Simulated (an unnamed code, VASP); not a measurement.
# Cross-check of BiAs between VASP and the unnamed code

Aim: how closely do two programs agree when they are given the same cell, functional and k mesh? The cell is taken from a series of runs on this material, whose earlier steps may have relaxed, scaled, displaced or heated it; both programs get it as it stands.

Method: plane waves, with VASP 6.6.1 beside it; PBE0, in the unnamed code.

## 1. The starting structure

The cell holds 2 atoms: 1 As and 1 Bi. Its edges and angles: a = 3.930 Å, b = 3.930 Å, c = 26.300 Å, α = 90.0°, β = 90.0°, γ = 120.0°. Vacuum lies along c.

## 2. VASP: single point, PBE0

With cell and atoms fixed, the geometry can't cause a difference; cores, projectors, grids and the points listed under the comparison can.

Lines of VASP's logs that name or quote its potential files are left out.

The run reads the wave functions of an earlier VASP run, which isn't shown here.

The input, INCAR:

```
SYSTEM = BiAs
PREC = Accurate
ENCUT = 400
EDIFF = 1E-06
NELM = 100
ISMEAR = 0
SIGMA = 0.01
LREAL = .FALSE.
ALGO = Normal
LHFCALC = .TRUE.
AEXX = 0.25
GGA = PE
LASPH = .TRUE.
NBANDS = 16
PRECFOCK = Fast
LORBIT = 11
LWAVE = .FALSE.
LCHARG = .FALSE.
NCORE = 8
ISIF = 2
LDIPOL = .TRUE.
IDIPOL = 3
DIPOL = 0.5 0.5 0.5
LVHAR = .TRUE.
```

The input, POSCAR:

```
BiAs
1.0
    3.9304314177      0.0000000000      0.0000000000
   -1.9652157088      3.4038534556      0.0000000000
    0.0000000000      0.0000000000     26.3000000000
As Bi
1 1
Direct
    0.3333333333      0.6666666667      0.4706278333
    0.6666666667      0.3333333333      0.5293721667
```

The input, KPOINTS:

```
Automatic mesh
0
Gamma
3 3 1
0 0 0
```

The projector-augmented-wave data sets are As and Bi_d (PBE family, release 64).

On the command line:

```console
> mpirun -np 8 vasp_std
```

Numbers of over 12 decimals in the logs are rounded to 6 here.

Output:

```text
[banner, memory and clock lines left out]
running    8 mpi-ranks, on    1 nodes
 distrk:  each k-point on    8 cores,    1 groups
 distr:  one band on    8 cores,    1 groups

 POSCAR found type information on POSCAR AsBi
 POSCAR found :  2 types and       2 ions
|                                                                             |
|           W    W    AA    RRRRR   N    N  II  N    N   GGGG   !!!           |
|           W    W   A  A   R    R  NN   N  II  NN   N  G    G  !!!           |
|           W    W  A    A  R    R  N N  N  II  N N  N  G       !!!           |
|           W WW W  AAAAAA  RRRRR   N  N N  II  N  N N  G  GGG   !            |
|           WW  WW  A    A  R   R   N   NN  II  N   NN  G    G                |
|           W    W  A    A  R    R  N    N  II  N    N   GGGG   !!!           |
|                                                                             |
|     For optimal performance we recommend to set                             |
|       NCORE = 2 up to number-of-cores-per-socket                            |
|     NCORE specifies how many cores store one orbital (NPAR=cpu/NCORE).      |
|     This setting can greatly improve the performance of VASP for DFT.       |
|     The default, NCORE=1 might be grossly inefficient on modern             |
|     multi-core architectures or massively parallel machines. Do your        |
|     Unfortunately you need to use the default for GW and RPA                |
|     calculations (for HF NCORE is supported but not extensively tested      |
|     yet).                                                                   |
|                                                                             |

 LDA part: xc-table for (Slater+PW92), standard interpolation
 found WAVECAR, reading the header
 POSCAR, INCAR and KPOINTS ok, starting setup
 FFT: planning ... GRIDC
 FFT: planning ... GRID_SOFT
 FFT: planning ... GRID
 reading WAVECAR
 the WAVECAR file was read successfully
 initial charge from wavefunction
 entering main loop
       N       E                     dE             d eps       ncg     rms          rms(c)
DAV:   1    -0.107821678722E+02   -0.10782E+02   -0.58235E-01   104   0.681E+00    0.176E+00
DAV:   2    -0.107900444965E+02   -0.78766E-02   -0.35139E-02   128   0.954E-01    0.124E+00
DAV:   3    -0.107901468459E+02   -0.10235E-03   -0.55393E-03   136   0.296E-01    0.669E-01
DAV:   4    -0.107900955501E+02    0.51296E-04   -0.48563E-04   136   0.153E-01    0.374E-01
DAV:   5    -0.107900084475E+02    0.87103E-04   -0.22077E-04   144   0.987E-02    0.212E-01
DAV:   6    -0.107900135425E+02   -0.50950E-05   -0.10640E-04   112   0.465E-02    0.118E-01
DAV:   7    -0.107900073127E+02    0.62298E-05   -0.12821E-05   128   0.230E-02    0.686E-02
DAV:   9    -0.107899995071E+02    0.54321E-06   -0.65269E-06   112   0.933E-03
   1 F= -.10790000E+02 E0= -.10790000E+02  d E =-.159692E-14
```

Parts of OUTCAR (step 2):

```text
ion  position               nearest neighbor table
   1  0.333  0.667  0.471-   2 2.75   2 2.75   2 2.75
   2  0.667  0.333  0.529-   1 2.75   1 2.75   1 2.75

  LATTYP: Found a hexagonal cell.
 ALAT       =     3.9304314177
 C/A-ratio  =     6.6913774100

 Subroutine GETGRP returns: Found  6 space group operations
 (whereof  6 operations were pure point group operations)

The static configuration has the point symmetry C_3v.

 Found      3 irreducible k-points:

   k-points           NKPTS =      3   k-points in BZ     NKDIM =      9   number of bands    NBANDS=     16

   dimension x,y,z NGX =    28 NGY =   28 NGZ =  180
   dimension x,y,z NGXF=    56 NGYF=   56 NGZF=  360

   ENCUT  =  400.0 eV  29.40 Ry    5.42 a.u.   6.41  6.41 42.89*2*pi/ulx,y,z

   NELECT =      20.0000    total number of electrons

 k-points in reciprocal lattice and weights: Automatic mesh
   0.00000000  0.00000000  0.00000000       0.111
   0.33333333  0.00000000  0.00000000       0.667
   0.33333333  0.33333333  0.00000000       0.222

  exchange ACFDT corr.  =         0.00000000  see jH, gK, PRB 81, 115126

 dipolmoment           0.000000      0.000000     -0.085573 electrons x Angstroem

 average (electrostatic) potential at core
       1 -52.8937       2-106.9930

 E-fermi :  -3.6525

 k-point     1 :       0.0000    0.0000    0.0000
  band No.  band energies     occupation
    ...
      6     -17.8884      2.00000
      7     -12.0393      2.00000
      8      -4.3484      2.00000
      9      -3.7049      2.00000
     10      -3.7049      2.00000
     11      -1.1229      0.00000
     12       1.0913      0.00000
     13       1.1117      0.00000
     14       1.1117      0.00000
     15       1.5759      0.00000
    ...

 k-point     2 :       0.3333    0.0000    0.0000
  band No.  band energies     occupation
    ...
      6     -16.5415      2.00000
      7     -12.7387      2.00000
      8      -7.2130      2.00000
      9      -5.1325      2.00000
     10      -4.7131      2.00000
     11      -1.0987      0.00000
     12       1.0124      0.00000
     13       1.8429      0.00000
     14       2.4623      0.00000
     15       2.9368      0.00000
    ...

 k-point     3 :       0.3333    0.3333    0.0000
  band No.  band energies     occupation
    ...
      6     -14.6455      2.00000
      7     -14.4593      2.00000
      8      -7.7529      2.00000
      9      -5.9448      2.00000
     10      -5.7701      2.00000
     11      -0.7221      0.00000
     12       1.2242      0.00000
     13       1.8663      0.00000
     14       4.4821      0.00000
     15       5.0931      0.00000
    ...

  Total        1.3037233      1.3037233     -0.6629019      0.0000000      0.0000000      0.0000000
  in kB        5.9364824      5.9364824     -3.0185126      0.0000000      0.0000000      0.0000000
  external PRESSURE =       2.9514840 kB  Pullay stress =       0.0000000 kB

  energy-cutoff  :      400.00
  volume of cell :      351.86
      direct lattice vectors                 reciprocal lattice vectors
     3.930431418  0.000000000  0.000000000     0.254424997  0.146892340  0.000000000
    -1.965215709  3.403853456  0.000000000     0.000000000  0.293784681  0.000000000
     0.000000000  0.000000000 26.300000000     0.000000000  0.000000000  0.038022814

 POSITION                                       TOTAL-FORCE (eV/Angst)
 -----------------------------------------------------------------------------------
     -0.00000      2.26924     12.37751        -0.000000      0.000000      0.351990
      1.96522      1.13462     13.92249         0.000000     -0.000000     -0.351990
 -----------------------------------------------------------------------------------
    total drift:                               -0.000000      0.000003     -0.000146

  FREE ENERGIE OF THE ION-ELECTRON SYSTEM (eV)
  ---------------------------------------------------
  free  energy   TOTEN  =       -10.7899995071 eV

  energy  without entropy=      -10.7899995071  energy(sigma->0) =      -10.78999951

 vacuum level on the upper side and lower side of the slab         1.029         2.185

 total charge
# of ion       s       p       d       tot
------------------------------------------
    1        1.311   1.426   0.028   2.765
    2        1.547   1.437   9.925  12.910
--------------------------------------------------
tot          2.858   2.864   9.952  15.675
```

The k-mesh is coarse for unscreened exact exchange, which converges slowly with it.

## 3. The unnamed code: single point, PBE0

The unnamed code runs on its PAW soft_1 files.

The same cell, functional and mesh now go to the unnamed code, which takes its cutoff from its data sets.

The input, input.yaml:

```yaml
crystal:
  lattice:
    - [3.9304314177, 0.0, 0.0]
    - [-1.9652157088, 3.4038534556, 0.0]
    - [0.0, 0.0, 26.3]
  atoms:
    - { symbol: As, position: [0.3333333333, 0.6666666667, 0.4706278333] }
    - { symbol: Bi, position: [0.6666666667, 0.3333333333, 0.5293721667] }
  periodic: [true, true, false]
kpoints:
  mp_grid: { grid: [3, 3, 1] }
  band_path:
    path: [[0.0, 0.0, 0.0], [0.5, 0.0, 0.0], [0.3333333333, 0.3333333333, 0.0]]
    npoints: 1
hamiltonian:
  xc: pbe0
  pseudopotentials: { kind: paw, paw: { folder: soft_1 } }
scf:
  occupations: { method: fixed }
  n_extra_bands: 4
output:
  eigenvalues: true
```

On the command line:

```console
> dft run input.yaml --threads 4 --pin off --max-ram 17510MiB --backend cpu --events-out ev --progress --plain --runs-dir out
```

Output:

```text
scf.n_extra_bands = 4 over 15 filled bands (N_el = 30.0): the run solves 19 bands
Engine: dft, x86_64-unknown-linux-gnu
Pseudopotentials: kind: paw
Pseudopotential: As, paw, valence charge 15, recommended cutoff 420 eV (normal), soft_1/As.paw
Pseudopotential: Bi, paw, valence charge 15, recommended cutoff 420 eV (normal), soft_1/Bi.paw
Functional definition: PBE0
  parameter a = 0.25
  parameter kappa = 0.804
  parameter beta = 0.066725
  exchange = (1 - a)*pbe_x(kappa = kappa, mu = beta*pi^2/3) + a*exact_x
  correlation = pbe_c(beta = beta)
davidson cushion auto → on  (no smearing: the cushion is to keep the highest requested band from converging to the state above it; pin scf.eigensolver.cushion to override)
Crystal: 2 atoms, lattice volume = 351.858 Å³
Basis set: ecut = 420 eV, 6951 PW (Γ)
Bands: 19, of which v1, the nominal top of the filled ones, is band 15 counted from 1 (14 counted from 0)
Symmetry: 6 space group operations
Space group: P3m1 (ITA 156), of the structure as read, at distance tolerance 7.1e-5 Å
k-points: 3 of 9 (time reversal used)
Non-local potential: As, projectors of the file, l = 0: 2, l = 1: 2, l = 2: 3, l = 3: 1
Non-local potential: Bi, projectors of the file, l = 0: 2, l = 1: 2, l = 2: 2, l = 3: 1
PAW form: soft (Blöchl's): semilocal exchange-correlation on the pseudo side does not see the compensation charge
PAW frozen core: As, regenerated for the run's functional, and the local potential with it (the file was generated under x = pbe(κ = 0.804, μ = 0.219515), c = pbe(β = 0.066725))
PAW frozen core: Bi, regenerated for the run's functional, and the local potential with it (the file was generated under x = pbe(κ = 0.804, μ = 0.219515), c = pbe(β = 0.066725))
PAW one-centre angular grid: As, 590 points (default); XC on 64 Gauss nodes
PAW one-centre angular grid: Bi, 590 points (default); XC on 64 Gauss nodes
Initial density: superposition of atomic densities (neutral atoms: chi_scale 0, normalization atom)
Initial wavefunctions: pseudopotential atomic-orbital guess
Functional: x = pbe(κ = 0.804, μ = 0.219515), c = pbe(β = 0.066725), warm-up for x = 0.75 pbe(κ = 0.804, μ = 0.219515) + 0.25 exact, c = pbe(β = 0.066725)
iter 1 solved again at ethr=7.48e-3 eV; its pass at ethr=1.00e-1 eV (dr2=2.24e0 eV) is discarded
SCF iter   1: F=—  HF=-17255.039199 eV  |F-HF|=—  |Δ(HF+E_count)|=         —  Δρ=1.24e-2  dr2=2.26e0  ethr=7.48e-3  ⟨swp⟩=5.3  Hψ=327  notcnv=0
preconditioner: auto → none  [insulator: Δε(μ)=1.448 eV  Ē_g=9.017 eV  n_scr=14 (ndim 8)  ℏωp=6.3 eV  f_vac=0.769]
SCF iter   2: F=—  HF=-17257.293788 eV  |F-HF|=—  |Δ(HF+E_count)|=    2.25e0  Δρ=2.35e-2  dr2=2.59e1  ethr=7.48e-3  ⟨swp⟩=7.3  Hψ=176  notcnv=0  defer=2  recentre
SCF iter   3: F=—  HF=-17254.822439 eV  |F-HF|=—  |Δ(HF+E_count)|=    2.47e0  Δρ=7.96e-3  dr2=5.83e-1  ethr=7.48e-3  ⟨swp⟩=4.7  Hψ=160  notcnv=0  defer=1
iter 4 solved again at ethr=1.74e-4 eV; its pass at ethr=1.94e-3 eV (dr2=5.21e-2 eV) is discarded
SCF iter   4: F=—  HF=-17254.762611 eV  |F-HF|=—  |Δ(HF+E_count)|=   5.98e-2  Δρ=3.99e-3  dr2=5.08e-2  ethr=1.74e-4  ⟨swp⟩=4.3  Hψ=274  notcnv=0  defer=2
SCF iter   5: F=—  HF=-17254.760359 eV  |F-HF|=—  |Δ(HF+E_count)|=   2.25e-3  Δρ=8.70e-4  dr2=7.16e-3  ethr=1.69e-4  ⟨swp⟩=4.3  Hψ=154  notcnv=0
SCF iter   6: F=—  HF=-17254.759282 eV  |F-HF|=—  |Δ(HF+E_count)|=   1.08e-3  Δρ=4.97e-4  dr2=5.26e-4  ethr=2.39e-5  ⟨swp⟩=3.7  Hψ=141  notcnv=0
SCF iter   7: F=—  HF=-17254.759296 eV  |F-HF|=—  |Δ(HF+E_count)|=   1.47e-5  Δρ=2.11e-4  dr2=1.79e-4  ethr=1.75e-6  ⟨swp⟩=5.0  Hψ=187  notcnv=0  defer=1
SCF iter   8: F=-17254.759265 eV  HF=-17254.759273 eV  |F-HF|=8.04e-6  |Δ(HF+E_count)|=   2.28e-5  Δρ=4.38e-5  dr2=9.72e-6  ethr=5.96e-7  ⟨swp⟩=4.0  Hψ=168  notcnv=0
SCF 1 stopped early in 8 iterations: F = -17254.759265 eV  dr2 = 9.72e-6
  greatest PAW one-centre occupation: 0.999 electrons in one spin orbital (limit 2), on the As atom at site 0 (counted from 0), in its partial waves of l = 2
Initial density: handed on by an earlier stage of this run
Initial wavefunctions: those handed on with the density
Functional: x = 0.75 pbe(κ = 0.804, μ = 0.219515) + 0.25 exact, c = pbe(β = 0.066725)
Exchange kernel: α = 0.2500, full range, Wigner–Seitz truncation, v(0) = 6835.0633 eV·Å³, q-mesh 3×3×1, nearest image of the exchange supercell L = 11.79 Å, pair-density grid 18×18×120, without the augmentation charges, whose exchange is taken in its separable form by FFT convolution over the k-point mesh (sized by the pseudopotential files, 24×24×180 at the most)
Frozen-core exchange: fock
[...]
preconditioner: auto → none  [insulator: Δε(μ)=2.495 eV  Ē_g=10.167 eV  n_scr=14 (ndim 8)  ℏωp=6.2 eV  f_vac=0.781]
[...]
SCF iter   3: F=—  HF=-17256.349712 eV  |F-HF|=—  |Δ(HF+E_count)|=   2.68e-4  Δρ=2.56e-4  dr2=1.37e-3  ethr=3.24e-7  ⟨swp⟩=4.7  Hψ=227  notcnv=0
SCF iter   4: F=—  HF=-17256.358647 eV  |F-HF|=—  |Δ(HF+E_count)|=   8.94e-3  Δρ=2.85e-4  dr2=2.34e-4  ethr=3.24e-7  ⟨swp⟩=5.7  Hψ=254  notcnv=0
SCF iter   5: F=—  HF=-17256.358560 eV  |F-HF|=—  |Δ(HF+E_count)|=   8.77e-5  Δρ=4.94e-5  dr2=6.97e-5  ethr=3.24e-7  ⟨swp⟩=4.0  Hψ=185  notcnv=0
SCF iter   6: F=—  HF=-17256.358841 eV  |F-HF|=—  |Δ(HF+E_count)|=   2.82e-4  Δρ=5.83e-5  dr2=4.35e-5  ethr=4.22e-8  ⟨swp⟩=4.7  Hψ=215  notcnv=0
SCF iter   7: F=-17256.358831 eV  HF=-17256.358832 eV  |F-HF|=8.20e-7  |Δ(HF+E_count)|=   9.17e-6  Δρ=1.00e-5  dr2=5.37e-6  ethr=4.22e-8  ⟨swp⟩=4.3  Hψ=166  notcnv=0
SCF 2 stopped early in 7 iterations: F = -17256.358831 eV  dr2 = 5.37e-6
hybrid outer 1: dexx = +1.092e-2 eV, tail = 5.81e-5 eV
Exchange kernel: α = 0.2500, full range, Wigner–Seitz truncation, v(0) = 6835.0633 eV·Å³, q-mesh 3×3×1, nearest image of the exchange supercell L = 11.79 Å, pair-density grid 18×18×120, without the augmentation charges, whose exchange is taken in its separable form by FFT convolution over the k-point mesh (sized by the pseudopotential files, 24×24×180 at the most)
Frozen-core exchange: fock
SCF iter   1: F=—  HF=-17256.359071 eV  |F-HF|=—  |Δ(HF+E_count)|=         —  Δρ=2.55e-5  dr2=2.64e-6  ethr=9.69e-7  ⟨swp⟩=2.0  Hψ=126  notcnv=0
preconditioner: auto → none  [insulator: Δε(μ)=2.542 eV  Ē_g=10.183 eV  n_scr=14 (ndim 8)  ℏωp=6.2 eV  f_vac=0.782]
iter 2 solved again at ethr=5.65e-10 eV; its pass at ethr=6.22e-9 eV (dr2=1.70e-7 eV) is discarded
SCF iter   2: F=—  HF=-17256.359073 eV  |F-HF|=—  |Δ(HF+E_count)|=   2.58e-6  Δρ=9.65e-6  dr2=8.38e-7  ethr=5.65e-10  ⟨swp⟩=2.3  Hψ=353  notcnv=0  defer=1
SCF iter   3: F=—  HF=-17256.359076 eV  |F-HF|=—  |Δ(HF+E_count)|=   2.38e-6  Δρ=7.76e-6  dr2=3.44e-7  ethr=5.65e-10  ⟨swp⟩=4.3  Hψ=182  notcnv=0
SCF iter   4: F=-17256.359076 eV  HF=-17256.359076 eV  |F-HF|=4.20e-8  |Δ(HF+E_count)|=   1.35e-7  Δρ=2.95e-6  dr2=5.84e-8  ethr=5.65e-10  ⟨swp⟩=3.7  Hψ=145  notcnv=0  defer=1
SCF 3 converged in 4 iterations: F = -17256.359076 eV  dr2 = 5.84e-8
hybrid outer 2: dexx = +3.819e-6 eV, tail = 1.75e-7 eV, Δε = 5.26e-3 eV (about 3.95e-4 eV left of the loop's levels)
NSCF: frozen V_eff on 3 k-points
hybrid SCF converged: 2 outer / 11 inner (+8 warm-up), last move |dexx| = 3.82e-6 eV, tail = 1.75e-7 eV
Stability not checked: this state was not tested for a lower state beside it, because the functional holds exact exchange (a hybrid, or Hartree-Fock), whose exchange loop this test does not read (fock_operator; see scf.lower_state_search)
Free energy (F): -17256.359076 eV
Frozen-core exchange: fock
Harris-Foulkes:  -17256.359076 eV  (|F-HF|=4.20e-8)
Internal energy: -17256.359076 eV  (E = F + TS)
E sigma→0 (E₀):  -17256.359076 eV
Fermi energy:    -5.271072 eV
--- Per-component energies (eV) ---
  E_band       = -841.010654
  E_kinetic    = 350.223733
  E_local      = -37045.195326  (includes V_loc(G=0)·N_el)
  E_nonlocal   = 13.250746
  E_hartree    = 18266.514552
  E_xc         = -169.918100
  E_vxc        = -156.536537  (∫ρ·V_xc dr)
  E_exx        = -108.387093  (= α·E_x^exact, valence–valence)
  E_paw        = -12620.251345  (= ΣΔE_a)
  E_vpaw       = -319.017511  (= ΣTr[D̂ρ^β])
  E_aug_tail   = 0.000211  (compensation charges beyond the density's cutoff)
  E_ewald      = 14058.003040
  E_core_change = -0.599491  (= ΣΔE_core)
  E_smearing   = -0.000000  (= −TS)
  E_closure    = 0.000000  (closes the sum)
  Σ components = -17256.359076   (vs F -17256.359076, Δ=7.28e-12)
--- Band table (eV) ---
  k-point 0: bands = [... 11 lower, -13.6451, -5.9482, -5.2711, -5.2711, -2.7284, -0.5457, -0.5281, -0.5281]
  k-point 1: bands = [... 11 lower, -14.3341, -8.8237, -6.7136, -6.3196, -2.7218, -0.5989, 0.2159, 0.8130]
  k-point 2: bands = [... 11 lower, -16.0353, -9.3508, -7.5582, -7.3820, -2.3576, -0.3785, 0.2634, 2.8559]
  the weakly bound empty levels are not read free of the cell's end (exact_exchange)
```

Elapsed: 11 s, on 4 threads of Intel Xeon 6975P-C (Granite Rapids), shared host; peak memory 1 GiB.

In the SCF lines HF is the Harris–Foulkes energy and dr2 the Hartree energy of the density residual, in eV; the loop may stop once dr2 is under the threshold and the program's other checks hold. Hψ counts applications of the Hamiltonian.

## 4. Side by side

Known differences besides the potentials themselves: exact exchange at q = 0 is treated differently, which shows on coarse meshes; VASP keeps PBE cores, the unnamed code makes them for the functional; fixed occupations in the unnamed code, narrow Gaussian smearing in VASP; the unnamed code cuts the interaction across the vacuum, VASP repeats the sheet with a dipole correction (LDIPOL); the data sets hold 30 valence electrons in the unnamed code (on its PAW soft_1 files) and 20 in VASP; the cutoff is 420 eV in the unnamed code and 400 eV in VASP; VASP takes a coarser grid for exact exchange (PRECFOCK = Fast). Total energies have different zeros and are not compared.

The two programs side by side:

| quantity | unnamed code | VASP | difference |
| --- | --- | --- | --- |
| gap on the k mesh (eV) | 2.543 | 2.582 | -0.039 |

A gap on the mesh is an upper bound, since the band edges may lie between its points; neither run holds spin-orbit coupling, which can move the band edges of a compound of Bi. Where the cell holds vacuum, a pressure given here is an average over it and none of the material.

## 5. Summary of results

```json
{"difference in gap on the k mesh (single point, PBE0)": "-0.039 eV"}
```

The difference in gap on the k mesh is -0.039 eV (single point, PBE0), within the 0.08 eV picked in this series as the mark of a large difference. The data sets hold unlike numbers of valence electrons (30 in the unnamed code and 20 in VASP), so part of the differences may come from the potentials. How closely two codes agree says nothing of how well the functional describes the real material.

[Lines on the potential files, build, host, timing and source positions are cut from VASP's logs without a mark.]

[Logs are printed without paths, hosts, clocks, repeated set-up lines and the standing remarks that a program may print on its own settings, such as how far it seeks lower states.]

[Hosts, paths, dates, database ids (printed as entryN), source tags and the programs' standing remarks are cut or masked in the printed files.]

[VASP runs that did not converge can be left out without a line of their own.]
